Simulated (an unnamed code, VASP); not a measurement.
# AlAs in two plane-wave programs

One calculation is typed for both programs; each brings its own data sets. How far apart do they land? The cell is taken from a series of runs on this material, whose earlier steps may have relaxed, scaled, displaced or heated it; both programs get it as it stands.

Main program and level: unnamed code; plane waves, with VASP 6.6.1 beside it; PBEsol.

### 1. Starting point

The cell holds 2 atoms: 1 Al and 1 As. Its edges and angles: a = 4.107 Å, b = 4.047 Å, c = 24.700 Å, α = 90.0°, β = 90.0°, γ = 120.5°. Vacuum lies along c.

### 2. VASP: zone-centre phonons, PBEsol, pair 1

Second derivatives magnify differences that forces hide, and they need a tight electronic threshold.

Lines of VASP's logs that name or quote its potential files are left out.

INCAR

```
SYSTEM = AlAs
PREC = Accurate
ENCUT = 500
EDIFF = 1E-08
NELM = 120
ISMEAR = 0
SIGMA = 0.01
LREAL = .FALSE.
ALGO = Normal
GGA = PS
NBANDS = 10
LORBIT = 11
LWAVE = .FALSE.
LCHARG = .FALSE.
ISIF = 2
IBRION = 8
LASPH = .TRUE.
GGA_COMPAT = .FALSE.
EFERMI = MIDGAP
NELMDL = -8
KPAR = 2
```

POSCAR

```
AlAs
1.0
    4.1069468930      0.0000000000      0.0000000000
   -2.0534734465      3.4869807268      0.0000000000
    0.0000000000      0.0000000000     24.7000000000
Al As
1 1
Direct
    0.3321970202      0.6643940404      0.4125605336
    0.6678029798      0.3356059596      0.3971560656
```

KPOINTS

```
Automatic mesh
0
Gamma
9 9 1
0 0 0
```

Potentials, in the order of the species: Al and As (PBE family, release 64).

Run with:

```bash
mpirun -np 2 vasp_std
```

Numbers of over 12 decimals in the logs are rounded to 6 here.

Output:

```text
[banner, memory and clock lines left out]
running    2 mpi-ranks, on    1 nodes
 distrk:  each k-point on    1 cores,    2 groups
 distr:  one band on    1 cores,    1 groups

 POSCAR found type information on POSCAR AlAs
 POSCAR found :  2 types and       2 ions
|                                                                             |
|               ----> ADVICE to this user running VASP <----                  |
|                                                                             |
|     You enforced a specific xc type in the INCAR file but a different       |
|     [... a line on the potential file left out ...]
|     I HOPE YOU KNOW WHAT YOU ARE DOING!                                     |
|                                                                             |

 LDA part: xc-table for (Slater+PW92), standard interpolation
 POSCAR, INCAR and KPOINTS ok, starting setup
 FFT: planning ... GRIDC
 FFT: planning ... GRID_SOFT
 FFT: planning ... GRID
 WAVECAR not read
 entering main loop
       N       E                     dE             d eps       ncg     rms          rms(c)
DAV:   1     0.426725248863E+02    0.42673E+02   -0.20372E+03   500   0.467E+02
DAV:   2    -0.404413088997E+01   -0.46717E+02   -0.42115E+02   730   0.748E+01
DAV:   3    -0.925331340647E+01   -0.52092E+01   -0.52006E+01   636   0.324E+01
DAV:   4    -0.941373180576E+01   -0.16042E+00   -0.16035E+00   800   0.705E+00
DAV:   5    -0.941495886376E+01   -0.12271E-02   -0.12269E-02   778   0.529E-01
DAV:   6    -0.941496845497E+01   -0.95912E-05   -0.95912E-05   776   0.530E-02
DAV:   7    -0.941496868663E+01   -0.23166E-06   -0.23158E-06   780   0.664E-03
DAV:   8    -0.941496868872E+01   -0.20888E-08   -0.20579E-08   786   0.652E-04    0.350E+00
DAV:   9    -0.898624598103E+01    0.42872E+00   -0.10085E+00   632   0.329E+00    0.188E+00
DAV:  10    -0.890973585986E+01    0.76510E-01   -0.31939E-01   730   0.204E+00    0.729E-01
DAV:  11    -0.890090732887E+01    0.88285E-02   -0.29837E-02   750   0.768E-01    0.157E-01
DAV:  12    -0.890035305582E+01    0.55427E-03   -0.31311E-03   784   0.252E-01    0.865E-02
DAV:  13    -0.890017982363E+01    0.17323E-03   -0.49452E-04   714   0.998E-02    0.415E-02
DAV:  14    -0.889989709669E+01    0.28273E-03   -0.71815E-04   744   0.103E-01    0.268E-02
[...]
DAV:  22    -0.890155493583E+01   -0.45716E-05   -0.71233E-08   788   0.891E-04    0.218E-04
DAV:  23    -0.890155964999E+01   -0.47142E-05   -0.16770E-07   618   0.118E-03    0.253E-04
DAV:  24    -0.890156013446E+01   -0.48448E-06   -0.67643E-09   772   0.291E-04    0.617E-05
DAV:  25    -0.890156035721E+01   -0.22275E-06   -0.43920E-09   604   0.203E-04    0.588E-05
DAV:  26    -0.890156044823E+01   -0.91015E-07   -0.10218E-09   726   0.106E-04    0.269E-05
DAV:  27    -0.890156047039E+01   -0.22159E-07   -0.18042E-11   712   0.482E-05    0.104E-05
DAV:  28    -0.890156048051E+01   -0.10121E-07    0.15288E-10   698   0.292E-05    0.143E-05
DAV:  29    -0.890156048429E+01   -0.37772E-08    0.25398E-10   700   0.168E-05
   1 F= -.89015605E+01 E0= -.89015605E+01  d E =0.000000E+00
 Linear response reoptimize wavefunctions to high precision
DAV:   1    -0.890156048609E+01   -0.17998E-08    0.28298E-10   588   0.847E-06
DAV:   2    -0.890156048611E+01   -0.27740E-10    0.28839E-10   820   0.125E-06
 Linear response DOF=           6
 Linear response progress:
  Degree of freedom:   1/  6
       N       E                     dE             d eps       ncg     rms          rms(c)
RMM:   1    -0.748356456377E-02   -0.74836E-02    0.91740E-03  2028   0.577E-01
RMM:   2    -0.667110814409E-02    0.81246E-03   -0.62698E-04  1412   0.148E-01    0.559E-02
RMM:   3    -0.661138103856E-02    0.59727E-04   -0.53027E-05  1339   0.422E-02    0.331E-02
RMM:   4    -0.659104030070E-02    0.20341E-04   -0.29083E-05  1450   0.304E-02    0.435E-03
RMM:   5    -0.658223412872E-02    0.88062E-05   -0.13709E-06  1540   0.656E-03    0.156E-03
RMM:   6    -0.657723047824E-02    0.50037E-05   -0.21915E-07  1528   0.237E-03    0.652E-04
RMM:   7    -0.657515933829E-02    0.20711E-05   -0.31453E-08  1602   0.909E-04    0.185E-04
RMM:   8    -0.657487497108E-02    0.28437E-06   -0.17986E-09  1621   0.310E-04    0.539E-05
RMM:   9    -0.657480650038E-02    0.68471E-07   -0.20477E-10  1551   0.130E-04    0.108E-05
RMM:  10    -0.657477995000E-02    0.26550E-07    0.15512E-09  1738   0.415E-05    0.575E-06
RMM:  11    -0.657476491060E-02    0.15039E-07    0.34853E-09  1615   0.185E-05    0.121E-06
RMM:  12    -0.657476573698E-02   -0.82638E-09   -0.10958E-09  1730   0.103E-05    0.109E-06
 first order change of Fermi-energy   0.22702E-03
 force on displaced ion       1 direction 1 : -11.909   0.004  -0.000
 Linear response progress:
  Degree of freedom:   2/  6
       N       E                     dE             d eps       ncg     rms          rms(c)
RMM:   1    -0.733860315473E-02   -0.73386E-02    0.85573E-03  1235   0.569E-01
RMM:   2    -0.658338460526E-02    0.75522E-03   -0.64017E-04   864   0.147E-01    0.559E-02
RMM:   3    -0.652002939784E-02    0.63355E-04   -0.54165E-05   812   0.424E-02    0.332E-02
RMM:   4    -0.649454842048E-02    0.25481E-04   -0.29338E-05   887   0.304E-02    0.431E-03
RMM:   5    -0.648561664774E-02    0.89318E-05   -0.13428E-06   949   0.652E-03    0.159E-03
[...]
RMM:  11    -0.647797495428E-02    0.15550E-07   -0.56604E-10   993   0.238E-05    0.379E-06
RMM:  12    -0.647797049484E-02    0.44594E-08   -0.10638E-09  1017   0.233E-05    0.298E-06
 first order change of Fermi-energy   0.24583E-02
 force on displaced ion       1 direction 2 :  -0.000 -12.048   0.058
 Linear response progress:
  Degree of freedom:   3/  6
       N       E                     dE             d eps       ncg     rms          rms(c)
RMM:   1    -0.110097524899E-01   -0.11010E-01    0.58190E-03  1126   0.437E-01
RMM:   2    -0.110444260093E-01   -0.34674E-04   -0.33675E-04   876   0.104E-01    0.502E-02
RMM:   3    -0.109165285307E-01    0.12790E-03   -0.53601E-05   885   0.388E-02    0.281E-02
RMM:   4    -0.107932044049E-01    0.12332E-03   -0.13405E-05   961   0.208E-02    0.884E-03
RMM:   5    -0.107345341607E-01    0.58670E-04   -0.34326E-06   996   0.993E-03    0.215E-03
RMM:   6    -0.107297783981E-01    0.47558E-05   -0.34452E-07   963   0.275E-03    0.147E-03
RMM:   7    -0.107266072766E-01    0.31711E-05   -0.47855E-07   986   0.306E-03    0.545E-04
RMM:   8    -0.107278900889E-01   -0.12828E-05   -0.52436E-08   985   0.779E-04    0.432E-04
RMM:   9    -0.107325666851E-01   -0.46766E-05   -0.29999E-07  1036   0.145E-03    0.201E-04
RMM:  10    -0.107331353856E-01   -0.56870E-06   -0.32955E-08  1051   0.492E-04    0.135E-04
RMM:  11    -0.107336012501E-01   -0.46586E-06   -0.10973E-07  1049   0.777E-04    0.625E-05
RMM:  12    -0.107336298847E-01   -0.28635E-07   -0.15063E-08  1075   0.293E-04    0.456E-05
RMM:  13    -0.107336471989E-01   -0.17314E-07   -0.10094E-08  1084   0.224E-04    0.232E-05
RMM:  14    -0.107336195693E-01    0.27630E-07   -0.24845E-09  1053   0.122E-04    0.101E-05
RMM:  15    -0.107335941045E-01    0.25465E-07   -0.66639E-10  1066   0.499E-05    0.450E-06
RMM:  16    -0.107336035315E-01   -0.94270E-08   -0.41249E-10  1060   0.311E-05    0.347E-06
 first order change of Fermi-energy   0.47141E+00
 force on displaced ion       1 direction 3 :  -0.000   0.059  -0.921
 Linear response progress:
  Degree of freedom:   4/  6
       N       E                     dE             d eps       ncg     rms          rms(c)
RMM:   1    -0.452890580596E-01   -0.45289E-01    0.10093E-01  1896   0.117E+00
RMM:   2    -0.456795802329E-01   -0.39052E-03   -0.15050E-03  1466   0.239E-01    0.960E-02
RMM:   3    -0.458153227602E-01   -0.13574E-03   -0.22876E-04  1333   0.712E-02    0.527E-02
RMM:   4    -0.461932493999E-01   -0.37793E-03   -0.16323E-04  1449   0.542E-02    0.772E-03
RMM:   5    -0.461829341429E-01    0.10315E-04   -0.63457E-06  1479   0.134E-02    0.298E-03
RMM:   6    -0.461760325633E-01    0.69016E-05   -0.17491E-07  1653   0.266E-03    0.171E-03
RMM:   7    -0.461773298266E-01   -0.12973E-05   -0.49225E-08  1454   0.124E-03    0.339E-04
RMM:   8    -0.461798307902E-01   -0.25010E-05   -0.12711E-08  1520   0.536E-04    0.720E-05
RMM:   9    -0.461799247329E-01   -0.93943E-07   -0.30698E-09  1571   0.238E-04    0.389E-05
RMM:  10    -0.461800962836E-01   -0.17155E-06   -0.42930E-10  1726   0.682E-05    0.104E-05
RMM:  11    -0.461801315721E-01   -0.35288E-07   -0.83127E-10  1676   0.353E-05    0.487E-06
RMM:  12    -0.461801055091E-01    0.26063E-07   -0.13622E-09  1677   0.261E-05    0.181E-06
RMM:  13    -0.461801035170E-01    0.19921E-08    0.25768E-09  1639   0.231E-05    0.249E-07
 first order change of Fermi-energy  -0.39982E-03
 force on displaced ion       2 direction 1 : -11.910   0.008  -0.000
 Linear response progress:
  Degree of freedom:   5/  6
       N       E                     dE             d eps       ncg     rms          rms(c)
RMM:   1    -0.449170892144E-01   -0.44917E-01    0.99514E-02  1174   0.116E+00
RMM:   2    -0.454268670616E-01   -0.50978E-03   -0.14860E-03   908   0.236E-01    0.940E-02
RMM:   3    -0.455695545149E-01   -0.14269E-03   -0.21040E-04   820   0.693E-02    0.520E-02
RMM:   4    -0.459435152903E-01   -0.37396E-03   -0.14742E-04   885   0.523E-02    0.742E-03
RMM:   5    -0.459362816795E-01    0.72336E-05   -0.55850E-06   905   0.127E-02    0.298E-03
RMM:   6    -0.459284818647E-01    0.77998E-05   -0.17190E-07  1000   0.257E-03    0.164E-03
RMM:   7    -0.459299358896E-01   -0.14540E-05   -0.51994E-08   915   0.118E-03    0.316E-04
RMM:   8    -0.459323071197E-01   -0.23712E-05   -0.14343E-08   956   0.514E-04    0.707E-05
RMM:   9    -0.459323480391E-01   -0.40919E-07   -0.19315E-09   947   0.219E-04    0.397E-05
RMM:  10    -0.459325462356E-01   -0.19820E-06   -0.50826E-10   995   0.720E-05    0.123E-05
RMM:  11    -0.459325454347E-01    0.80091E-09   -0.15605E-09   980   0.428E-05    0.633E-06
 first order change of Fermi-energy  -0.21521E-02
 force on displaced ion       2 direction 2 :  -0.000 -12.048   0.058
 Linear response progress:
  Degree of freedom:   6/  6
       N       E                     dE             d eps       ncg     rms          rms(c)
RMM:   1    -0.633088744766E-01   -0.63309E-01    0.81310E-02   998   0.108E+00
RMM:   2    -0.634656483371E-01   -0.15677E-03   -0.72914E-04   822   0.168E-01    0.476E-02
RMM:   3    -0.634881822410E-01   -0.22534E-04   -0.14269E-04   962   0.505E-02    0.250E-02
RMM:   4    -0.635512060567E-01   -0.63024E-04   -0.52929E-05   975   0.282E-02    0.865E-03
RMM:   5    -0.635416865099E-01    0.95195E-05   -0.32819E-06   944   0.932E-03    0.248E-03
RMM:   6    -0.635393017065E-01    0.23848E-05   -0.18169E-07   984   0.224E-03    0.725E-04
RMM:   7    -0.635387612106E-01    0.54050E-06   -0.30383E-08  1001   0.778E-04    0.418E-04
RMM:   8    -0.635380602031E-01    0.70101E-06   -0.11903E-07  1026   0.123E-03    0.217E-04
RMM:   9    -0.635366422941E-01    0.14179E-05   -0.56884E-08   992   0.663E-04    0.105E-04
RMM:  10    -0.635362368586E-01    0.40544E-06   -0.20373E-08  1032   0.348E-04    0.753E-05
RMM:  11    -0.635366157777E-01   -0.37892E-06   -0.31473E-08  1005   0.399E-04    0.375E-05
RMM:  12    -0.635365195495E-01    0.96228E-07   -0.39956E-09  1048   0.148E-04    0.263E-05
RMM:  13    -0.635366081788E-01   -0.88629E-07   -0.54220E-09  1051   0.157E-04    0.996E-06
RMM:  14    -0.635366513528E-01   -0.43174E-07   -0.35698E-10  1055   0.573E-05    0.973E-06
RMM:  15    -0.635366726918E-01   -0.21339E-07    0.68620E-10  1060   0.587E-05    0.355E-06
RMM:  16    -0.635366667674E-01    0.59243E-08    0.24776E-09  1035   0.321E-05    0.314E-06
 first order change of Fermi-energy  -0.47158E+00
 force on displaced ion       2 direction 3 :  -0.000   0.059  -0.926
 Linear response finished
```

From OUTCAR (step 2):

```text
ion  position               nearest neighbor table
   1  0.332  0.664  0.413-   2 2.37   2 2.38   2 2.38
   2  0.668  0.336  0.397-   1 2.37   1 2.38   1 2.38

  LATTYP: Found a base centered orthorhombic cell.
 ALAT       =     4.1069468930
 B/A-ratio  =     1.6980890270
 C/A-ratio  =     6.0141999991

 Subroutine GETGRP returns: Found  2 space group operations
 (whereof  2 operations were pure point group operations)

The static configuration has the point symmetry C_1h.

 Found     25 irreducible k-points:

   k-points           NKPTS =     25   k-points in BZ     NKDIM =     25   number of bands    NBANDS=     10

   dimension x,y,z NGX =    30 NGY =   30 NGZ =  180
   dimension x,y,z NGXF=    60 NGYF=   60 NGZF=  360

   ENCUT  =  500.0 eV  36.75 Ry    6.06 a.u.   7.49  7.38 45.03*2*pi/ulx,y,z

   NELECT =       8.0000    total number of electrons

 k-points in reciprocal lattice and weights: Automatic mesh
   0.00000000  0.00000000  0.00000000       0.012
   0.11111111  0.00000000  0.00000000       0.049
   0.22222222  0.00000000  0.00000000       0.049
   0.33333333  0.00000000  0.00000000       0.049
   0.44444444  0.00000000  0.00000000       0.049
   0.00000000  0.11111111  0.00000000       0.025
   0.11111111  0.11111111  0.00000000       0.049
   0.22222222  0.11111111  0.00000000       0.049
   0.33333333  0.11111111  0.00000000       0.049
[...]
0.00000000  0.44444444  0.00000000       0.025
   0.11111111  0.44444444  0.00000000       0.025

 average (electrostatic) potential at core
       1 -84.1081       2 -57.1935

  Total       -0.8200923     -0.2317896      0.0014266      0.0000000     -0.0006977      0.0000000
  in kB       -3.7145628     -1.0498782      0.0064616      0.0000000     -0.0031601      0.0000000
  external PRESSURE =      -1.5859931 kB  Pullay stress =       0.0000000 kB

  energy-cutoff  :      500.00
  volume of cell :      353.72
      direct lattice vectors                 reciprocal lattice vectors
     4.106946893  0.000000000  0.000000000     0.243489879  0.143390526  0.000000000
    -2.053473446  3.486980727  0.000000000     0.000000000  0.286781052  0.000000000
     0.000000000  0.000000000 24.700000000     0.000000000  0.000000000  0.040485830

 POSITION                                       TOTAL-FORCE (eV/Angst)
 -----------------------------------------------------------------------------------
      0.00000      2.31673     10.19025         0.000000     -0.001812      0.011415
      2.05347      1.17025      9.80975        -0.000000      0.001812     -0.011415
 -----------------------------------------------------------------------------------
    total drift:                               -0.000000     -0.000005      0.000003

 Eigenvectors and eigenvalues of the dynamical matrix
 ----------------------------------------------------

   1 f  =   12.183346 THz    76.550223 2PiTHz  406.392693 cm-1    50.386250 meV
             X         Y         Z           dx          dy          dz
      0.000000  2.316729 10.190245     0.000000   -0.857444    0.004482
      2.053473  1.170252  9.809755    -0.000000    0.514551   -0.002702

   2 f  =   12.113046 THz    76.108512 2PiTHz  404.047718 cm-1    50.095510 meV
             X         Y         Z           dx          dy          dz
      0.000000  2.316729 10.190245     0.857440    0.000000   -0.000000
      2.053473  1.170252  9.809755    -0.514584   -0.000000    0.000000

   3 f  =    3.370979 THz    21.180487 2PiTHz  112.443765 cm-1    13.941244 meV
             X         Y         Z           dx          dy          dz
      0.000000  2.316729 10.190245    -0.000000   -0.004480   -0.856908
      2.053473  1.170252  9.809755    -0.000000    0.002706    0.515443

   4 f/i=    0.000022 THz     0.000141 2PiTHz    0.000746 cm-1     0.000093 meV
             X         Y         Z           dx          dy          dz
      0.000000  2.316729 10.190245    -0.000000    0.514505   -0.007389
      2.053473  1.170252  9.809755    -0.000000    0.857367   -0.012313

   5 f/i=    0.000353 THz     0.002215 2PiTHz    0.011761 cm-1     0.001458 meV
             X         Y         Z           dx          dy          dz
      0.000000  2.316729 10.190245     0.514584    0.000000   -0.000000
      2.053473  1.170252  9.809755     0.857440    0.000000   -0.000000

   6 f/i=    0.003505 THz     0.022021 2PiTHz    0.116905 cm-1     0.014494 meV
             X         Y         Z           dx          dy          dz
      0.000000  2.316729 10.190245     0.000000   -0.007385   -0.515397
      2.053473  1.170252  9.809755     0.000000   -0.012316   -0.856831

 ELASTIC MODULI CONTR FROM IONIC RELAXATION (kBar)
 Direction    XX          YY          ZZ          XY          YZ          ZX
 --------------------------------------------------------------------------------
 XX         -59.2642      6.8840     -3.9348      0.0000    -14.2346      0.0000
 YY           6.8840    -69.3848     -4.1969      0.0000     16.2103      0.0000
 ZZ          -3.9348     -4.1969     -0.5771      0.0000      0.0427      0.0000
 XY           0.0000      0.0000      0.0000    -29.3066     -0.0000    -15.4725
 YZ         -14.2346     16.2103      0.0427     -0.0000     -6.5086     -0.0000
 ZX           0.0000      0.0000      0.0000    -15.4725     -0.0000     -8.1688
 --------------------------------------------------------------------------------
```

[end of part 1 of 3]

[Lines on the potential files, build, host, timing and source positions are cut from VASP's logs without a mark.]

[Logs are printed without paths, hosts, clocks, repeated set-up lines and the standing remarks that a program may print on its own settings, such as how far it seeks lower states.]

[Hosts, paths, dates, database ids (printed as entryN), source tags and the programs' standing remarks are cut or masked in the printed files.]

[VASP runs that did not converge can be left out without a line of their own.]
